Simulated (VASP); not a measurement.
```
CELL_PARAMETERS angstrom
      0.00000     2.07000     2.07000
      2.07000     0.00000     2.07000
      2.07000     2.07000     0.00000
ATOMIC_POSITIONS crystal
  V  0.00000 0.00000 0.00000
  N  0.50000 0.50000 0.50000
```

Computed with MS2 meta-GGA, VASP's PBE PAW potentials (set 64) (plane waves; VASP). Numerical set-up: 520 eV cut-off, 14×14×14 Γ-centred mesh, first-order Methfessel-Paxton smearing of 0.10 eV, potentials V_sv N.

Energy and stress use the plane-wave basis of the starting cell.

The ions, cell shape and volume are relaxed. Predict the relaxed structure.

```
CELL_PARAMETERS angstrom
      0.00000     2.05131     2.05131
      2.05131     0.00000     2.05131
      2.05131     2.05131     0.00000
ATOMIC_POSITIONS crystal
  V  0.00000 0.00000 0.00000
  N  0.50000 0.50000 0.50000
```
Space group Fm-3m (225), at a tolerance of 0.03 Å.

How do energy and volume change from the first to the last step?

The energy (σ→0) changes by -7.2 meV/atom and the volume by -2.7 %, in 4 ionic steps.

The compound is VN in the rock salt structure, which distorts at low temperature. This run relaxes it. Symmetry was kept, so distortions that lower it aren't found. The run is not spin-polarised, so no magnetic state was tried. VASP warned that the highest band is occupied, so more bands are needed.
